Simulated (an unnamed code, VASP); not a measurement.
**SiC in two plane-wave programs**

One calculation is typed for both programs; each brings its own data sets. How far apart do they land? The cell is taken from a series of runs on this material, whose earlier steps may have relaxed, scaled, displaced or heated it; both programs get it as it stands.

Main program and level: unnamed code; plane waves, with VASP 6.6.1 beside it; HSE06.

## (1) Set-up

The structure is tetragonal, space group I-4m2 (No. 119). The conventional cell has a = 3.050 Å, b = 3.050 Å, c = 4.387 Å, α = 90.00°, β = 90.00°, γ = 90.00°. Si has 4 C at 1.88 Å nearest. Nearest to C lie 4 Si at 1.88 Å. Farther neighbours are not listed.

## (2) the unnamed code: single point, HSE06

The unnamed code runs on its PAW soft_1 files.

A single point takes one fixed geometry, so differences don't come from the geometry; what else differs is listed under the comparison.

input.yaml

```yaml
crystal:
  lattice:
    - [3.04989102, 0.0, 0.0]
    - [0.0, 3.04989102, 0.0]
    - [0.0, 0.0, 4.3871258914]
  atoms:
    - { symbol: Si, position: [0.0, 0.0, 0.0] }
    - { symbol: Si, position: [0.5, 0.5, 0.5] }
    - { symbol: C, position: [0.5, 0.0, 0.75] }
    - { symbol: C, position: [1.0, 0.5, 0.25] }
kpoints:
  mp_grid: { grid: [6, 6, 4] }
scf:
  occupations: { method: fermi_dirac, width: 0.02 }
hamiltonian:
  xc: hse06
  pseudopotentials: { kind: paw, paw: { folder: soft_1 } }
basis:
  ecutwfc: 600
output:
  forces: true
  stress: true
```

Run with:

```sh
$ dft run input.yaml --threads 8 --pin off --max-ram 18432MiB --backend cpu --events-out ev --progress --plain --runs-dir out
```

Numbers of over 12 decimals in the logs are rounded to 6 here.

Output:

```text
Warning: output.stress: scf.convergence.dr2_threshold = 1e-7 eV (the SCF's general default) is looser than the 4e-10 eV advised for a printed stress (1e-10 eV for each atom of the cell: 4). What an SCF threshold leaves in a stress goes as its square root, and in the free energy as the threshold itself, and one threshold admits the most on a small cell: [figures from the program's tests cut] Set scf.convergence.dr2_threshold to 4e-10 eV or tighter. The threshold is an SCF's pass mark: one that does not reach it within its budget of iterations ends unconverged, or closes short of it on a stop that the run arms, and scf.convergence.dr2_threshold's page says what that costs each kind of run
Warning: output.stress: scf.exx.energy_threshold = 1e-6 eV is looser than the 4e-8 eV advised for a stress under a hybrid functional (1e-8 eV for each atom of the cell: 4). Every SCF of the exchange loop can meet its threshold on dr2 while the loop round them stops early: no threshold on dr2 bounds what that leaves in the stress. Set scf.exx.energy_threshold to 4e-8 eV or tighter. The threshold is the loop's pass mark: a loop that does not reach it within its budget of cycles ends unconverged, and scf.exx.energy_threshold's page has the law
Engine: dft, aarch64-unknown-linux-gnu
Pseudopotentials: kind: paw
Pseudopotential: Si, paw, valence charge 4, recommended cutoff 420 eV (normal), soft_1/Si.paw
Pseudopotential: C, paw, valence charge 4, recommended cutoff 420 eV (normal), soft_1/C.paw
Functional definition: HSE06
  parameter a = 0.25
  parameter omega = 0.11/bohr
  exchange = pbe_x - a*pbe_x_sr(omega) + a*exact_x_sr(omega)
  correlation = pbe_c
Crystal: 4 atoms, lattice volume = 40.808 Å³
Basis set: ecut = 600 eV, 1377 PW (Γ), exchange–correlation on 50×50×72 points (8 copies of the dense FFT grid, shifted against one another)
Bands: 12, of which v1, the nominal top of the filled ones, is band 8 counted from 1 (7 counted from 0)
Symmetry: 16 space group operations
Space group: I-4m2 (ITA 119), of the structure as read, at distance tolerance 3.4e-5 Å
k-points: 30 of 144 (time reversal used)
Non-local potential: Si, projectors of the file, l = 0: 2, l = 1: 2, l = 2: 1
Non-local potential: C, projectors of the file, l = 0: 2, l = 1: 2, l = 2: 1
PAW form: soft (Blöchl's): semilocal exchange-correlation on the pseudo side does not see the compensation charge
PAW frozen core: Si, regenerated for the run's functional, and the local potential with it (the file was generated under x = pbe(κ = 0.804, μ = 0.219515), c = pbe(β = 0.066725))
PAW frozen core: C, regenerated for the run's functional, and the local potential with it (the file was generated under x = pbe(κ = 0.804, μ = 0.219515), c = pbe(β = 0.066725))
PAW one-centre angular grid: Si, 110 points (default); XC on 64 Gauss nodes
PAW one-centre angular grid: C, 110 points (default); XC on 64 Gauss nodes
Initial density: superposition of atomic densities (chi_scale 0.1, normalization cell, long waves kept (reshape's long-wave potential 0.00 eV rms))
Initial wavefunctions: pseudopotential atomic-orbital guess
Functional: x = pbe(κ = 0.804, μ = 0.219515), c = pbe(β = 0.066725), warm-up for x = pbe(κ = 0.804, μ = 0.219515) + 0.25 (exact − pbe) at short range (hse, ω = 0.207870 Å⁻¹), c = pbe(β = 0.066725); HSE06 as pw.x's `hse` composes it (authors' and Libxc's form: `xc: wpbeh`)
SCF iter   1: F=—  HF=-1777.363523 eV  |F-HF|=—  |Δ(HF+E_count)|=         —  Δρ=1.41e-1  dr2=9.93e0  ethr=1.00e-1  ⟨swp⟩=4.7  Hψ=1348  notcnv=0
preconditioner: auto → none  [insulator: Δε(μ)=3.207 eV  Ē_g=12.952 eV  σ=0.020 eV  W_gap=1.00  n_scr=6 (ndim 8)  ℏωp=23.3 eV  f_vac=0.000  D(μ)=0.00/eV (n_scr^D=0)]
iter 2 solved again at ethr=3.65e-3 eV; its pass at ethr=6.21e-2 eV (dr2=5.84e-1 eV) is discarded
SCF iter   2: F=—  HF=-1774.435825 eV  |F-HF|=—  |Δ(HF+E_count)|=    2.93e0  Δρ=4.94e-2  dr2=6.02e-1  ethr=3.65e-3  ⟨swp⟩=3.0  Hψ=1803  notcnv=0  defer=3
SCF iter   3: F=—  HF=-1774.281896 eV  |F-HF|=—  |Δ(HF+E_count)|=   1.54e-1  Δρ=2.01e-2  dr2=8.04e-2  ethr=3.65e-3  ⟨swp⟩=2.9  Hψ=792  notcnv=0  defer=3
SCF iter   4: F=—  HF=-1774.286944 eV  |F-HF|=—  |Δ(HF+E_count)|=   5.05e-3  Δρ=3.76e-3  dr2=6.70e-3  ethr=5.02e-4  ⟨swp⟩=4.1  Hψ=973  notcnv=0  defer=7
SCF iter   5: F=-1774.284814 eV  HF=-1774.284824 eV  |F-HF|=9.76e-6  |Δ(HF+E_count)|=   2.12e-3  Δρ=2.98e-4  dr2=2.71e-5  ethr=4.18e-5  ⟨swp⟩=3.9  Hψ=991  notcnv=0  defer=16
SCF 1 stopped early in 5 iterations: F = -1774.284814 eV  dr2 = 2.71e-5
  greatest PAW one-centre occupation: 0.649 electrons in one spin orbital (limit 2), on the C atom at site 3 (counted from 0), in its partial waves of l = 0
Initial density: handed on by an earlier stage of this run
Initial wavefunctions: those handed on with the density
Functional: x = pbe(κ = 0.804, μ = 0.219515) + 0.25 (exact − pbe) at short range (hse, ω = 0.207870 Å⁻¹), c = pbe(β = 0.066725); HSE06 as pw.x's `hse` composes it (authors' and Libxc's form: `xc: wpbeh`)
Exchange kernel: α = 0.2500, screened, ω = 0.2079 Å⁻¹, Wigner–Seitz truncation, v(0) = 1042.4073 eV·Å³, q-mesh 6×6×4, nearest image of the exchange supercell L = 17.55 Å, pair-density grid 18×18×24, without the augmentation charges, whose exchange is taken in its separable form by FFT convolution over the k-point mesh (sized by the pseudopotential files, 25×25×36 at the most), smooth part of the exact exchange by density-matrix convolution
Frozen-core exchange: fock
SCF iter   1: F=—  HF=-1775.574939 eV  |F-HF|=—  |Δ(HF+E_count)|=         —  Δρ=5.74e-3  dr2=8.23e-3  ethr=1.69e-6  ⟨swp⟩=9.0  Hψ=2051  notcnv=0
preconditioner: auto → none  [insulator: Δε(μ)=2.096 eV  Ē_g=13.864 eV  σ=0.020 eV  W_gap=1.00  n_scr=6 (ndim 8)  ℏωp=23.3 eV  f_vac=0.000  D(μ)=0.00/eV (n_scr^D=0)]
SCF iter   2: F=—  HF=-1775.573928 eV  |F-HF|=—  |Δ(HF+E_count)|=   1.01e-3  Δρ=4.49e-3  dr2=8.60e-3  ethr=1.69e-6  ⟨swp⟩=4.1  Hψ=1305  notcnv=0
SCF iter   3: F=—  HF=-1775.571026 eV  |F-HF|=—  |Δ(HF+E_count)|=   2.90e-3  Δρ=4.92e-4  dr2=4.15e-4  ethr=1.69e-6  ⟨swp⟩=4.1  Hψ=1286  notcnv=0
SCF iter   4: F=—  HF=-1775.575734 eV  |F-HF|=—  |Δ(HF+E_count)|=   4.71e-3  Δρ=6.33e-4  dr2=1.79e-4  ethr=1.57e-7  ⟨swp⟩=5.0  Hψ=1393  notcnv=0
SCF iter   5: F=—  HF=-1775.575675 eV  |F-HF|=—  |Δ(HF+E_count)|=   5.91e-5  Δρ=1.70e-4  dr2=1.72e-5  ethr=1.57e-7  ⟨swp⟩=4.0  Hψ=889  notcnv=0
SCF iter   6: F=—  HF=-1775.575670 eV  |F-HF|=—  |Δ(HF+E_count)|=   5.05e-6  Δρ=1.19e-5  dr2=5.93e-6  ethr=8.42e-8  ⟨swp⟩=3.0  Hψ=740  notcnv=0
SCF iter   7: F=-1775.575728 eV  HF=-1775.575729 eV  |F-HF|=1.15e-6  |Δ(HF+E_count)|=   5.92e-5  Δρ=7.15e-5  dr2=1.97e-6  ethr=2.77e-10  ⟨swp⟩=5.4  Hψ=1671  notcnv=0  defer=12
SCF 2 stopped early in 7 iterations: F = -1775.575728 eV  dr2 = 1.97e-6
hybrid outer 1: dexx = +5.269e-3 eV, tail = 6.55e-6 eV
Exchange kernel: α = 0.2500, screened, ω = 0.2079 Å⁻¹, Wigner–Seitz truncation, v(0) = 1042.4073 eV·Å³, q-mesh 6×6×4, nearest image of the exchange supercell L = 17.55 Å, pair-density grid 18×18×24, without the augmentation charges, whose exchange is taken in its separable form by FFT convolution over the k-point mesh (sized by the pseudopotential files, 25×25×36 at the most), smooth part of the exact exchange by density-matrix convolution
Frozen-core exchange: fock
SCF iter   1: F=—  HF=-1775.575700 eV  |F-HF|=—  |Δ(HF+E_count)|=         —  Δρ=1.11e-5  dr2=1.90e-8  ethr=2.05e-7  ⟨swp⟩=4.4  Hψ=853  notcnv=0
preconditioner: auto → none  [insulator: Δε(μ)=2.126 eV  Ē_g=13.871 eV  σ=0.020 eV  W_gap=1.00  n_scr=6 (ndim 8)  ℏωp=23.3 eV  f_vac=0.000  D(μ)=0.00/eV (n_scr^D=0)]
SCF iter   2: F=—  HF=-1775.575700 eV  |F-HF|=—  |Δ(HF+E_count)|=   1.27e-7  Δρ=6.83e-6  dr2=1.34e-8  ethr=7.64e-11  ⟨swp⟩=4.8  Hψ=1294  notcnv=0  defer=7
SCF iter   3: F=-1775.575700 eV  HF=-1775.575700 eV  |F-HF|=5.28e-10  |Δ(HF+E_count)|=   2.76e-9  Δρ=2.30e-6  dr2=1.28e-9  ethr=7.64e-11  ⟨swp⟩=3.0  Hψ=744  notcnv=0
SCF 3 converged in 3 iterations: F = -1775.575700 eV  dr2 = 1.28e-9
  Residual-converged pass: ⟨swp⟩=3.1  Hψ=756  notcnv=0  max |occ|·‖R‖ = 2.4e-6 eV (tolerance 2.4e-6 eV)  dr2=1.30e-9  dr2_onsite=5.63e-11  max |Δocc| = 0.0e0
hybrid outer 2: dexx = +7.192e-8 eV, tail = 3.05e-9 eV, Δε = 1.24e-3 eV (about 4.19e-5 eV left of the loop's levels)
hybrid SCF converged: 2 outer / 10 inner (+5 warm-up), last move |dexx| = 7.19e-8 eV, tail = 3.05e-9 eV
Stability not checked: this state was not tested for a lower state beside it, because the functional holds exact exchange (a hybrid, or Hartree-Fock), whose exchange loop this test does not read (fock_operator; see scf.lower_state_search)
Free energy (F): -1775.575700 eV
Frozen-core exchange: fock
Harris-Foulkes:  -1775.575700 eV  (|F-HF|=5.28e-10)
Internal energy: -1775.575700 eV  (E = F + TS)
E sigma→0 (E₀):  -1775.575700 eV
Fermi energy:    10.155956 eV
--- Per-component energies (eV) ---
  E_band       = 40.432175
  E_kinetic    = 268.419753
  E_local      = -187.482090  (includes V_loc(G=0)·N_el)
  E_nonlocal   = 88.511588
  E_hartree    = 63.552891
  E_xc         = -172.179672
  E_vxc        = -176.279501  (∫ρ·V_xc dr)
  E_exx        = -30.532585  (= α·E_x^exact, valence–valence)
  E_paw        = -1233.454702  (= ΣΔE_a)
  E_vpaw       = -18.778020  (= ΣTr[D̂ρ^β])
  E_aug_tail   = 0.000025  (compensation charges beyond the density's cutoff)
  E_ewald      = -572.258241
  E_core_change = -0.152669  (= ΣΔE_core)
  E_smearing   = -0.000000  (= −TS)
  E_closure    = 0.000002  (closes the sum)
  Σ components = -1775.575700   (vs F -1775.575700, Δ=-2.27e-13)
--- Forces (eV/Å), atoms counted from 1 ---
  atom   1  Si    -0.00000000     0.00000000     0.00000000
  atom   2  Si    -0.00000000    -0.00000000     0.00000000
  atom   3  C      0.00000000    -0.00000000     0.00000000
  atom   4  C      0.00000000     0.00000000     0.00000000
  max |Σ_I F_I| component: 1.04e-16 eV/Å
--- Stress (GPa, compression-positive) ---
        3.526590       0.000000      -0.000000
        0.000000       3.526590      -0.000000
       -0.000000       0.000000      -1.515755
  P = ⅓ Tr σ = 1.8458 GPa (18.458 kbar)
--- Band table (eV; the first three rows and the last of 30) ---
  k-point 0: bands = ["-8.0468", "-2.6647", "0.3164", "5.6539", "5.6539", "8.9692", "9.0903", "9.0903", "11.3813", "14.6806"]
  k-point 1: bands = ["-7.6102", "-4.3389", "2.3540", "6.0115", "6.0115", "7.7714", "8.3489", "8.3489", "12.1378", "15.1829"]
  k-point 2: bands = ["-6.3287", "-6.3287", "5.2712", "5.2712", "7.0150", "7.0150", "7.0150", "7.0150", "14.2254", "14.2254"]
  k-point 29: bands = ["-2.2880", "-2.2880", "1.4010", "1.4010", "3.5590", "3.5590", "3.9476", "3.9476", "15.2344", "15.2344"]
  guard bands above this table: 2 of the run's 12 bands. The solve was not asked for them (output.publish_guard_bands: true or output.eigenvalues: true publishes all)
```

Together with a second run for the bands (not shown), it took 2.6 min on 8 threads of Arm Neoverse V1, shared host.

The run ends at a pressure of 1.85 GPa.

(Part 1 of 2 ends here.)

[Lines on the potential files, build, host, timing and source positions are cut from VASP's logs without a mark.]

[Logs are printed without paths, hosts, clocks, repeated set-up lines and the standing remarks that a program may print on its own settings, such as how far it seeks lower states.]

[Hosts, paths, dates, database ids (printed as entryN), source tags and the programs' standing remarks are cut or masked in the printed files.]

[VASP runs that did not converge can be left out without a line of their own.]
